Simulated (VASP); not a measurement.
A run of VASP 6.6.1 is set up as follows.

File INCAR:

```
ALGO = Normal
EDIFF = 1E-6
ENCUT = 520
GGA = PE
ISIF = 2
ISMEAR = -1
LASPH = T
LCHARG = F
LREAL = F
LWAVE = F
NBANDS = 22
NELM = 80
PREC = Accurate
SIGMA = 0.1
```

The input KPOINTS:

```
k-points
0
Gamma
  5 5 4
```

The input POSCAR:

```
SrSnBH
1.0
    4.2960660000      0.0000000000      0.0000000000
   -2.1480330000      3.7205070000      0.0000000000
    0.0000000000      0.0000000000      4.9748470000
Sr Sn H B
1 1 1 1
Direct
    0.0000000000      0.0000000000      0.0000000000
    0.3333000000      0.6667000000      0.4521000000
    0.6667000000      0.3333000000      0.9366000000
    0.6667000000      0.3333000000      0.6006000000
```

Potentials or basis: VASP PAW PBE potentials, release 64 (Sr_sv, Sn_d, H, B).

Command:

```bash
$ cat potpaw_PBE.64/Sr_sv/POTCAR potpaw_PBE.64/Sn_d/POTCAR potpaw_PBE.64/H/POTCAR potpaw_PBE.64/B/POTCAR > POTCAR
$ mpirun -np 1 vasp_std > vasp.out
```

Predict the largest force.

1.715 eV/Å.

Estimate the band gap on the k mesh.

0.40 eV, direct.

Estimate the pressure.

-6.9 GPa.

Forces in eV/Å, atoms in the order of the input:
```
Sr   0.000  0.000 -0.766
Sn   0.002 -0.001  0.889
H   -0.001  0.000 -1.715
B   -0.002  0.001  1.592
```

Caveat: spin-orbit coupling is left out, which moves the levels of the heavy elements; an odd mesh through Γ misses points on the zone boundary, where band edges often lie; forces of over 1 eV/Å show positions far from the minimum, so gaps and moduli don't describe the material at rest.

Run time: the PBE single point behind this (4 atoms in its input) took 29 s on one MPI rank of AMD EPYC 9R45 (Zen 5). The host was shared, so the time is rough.
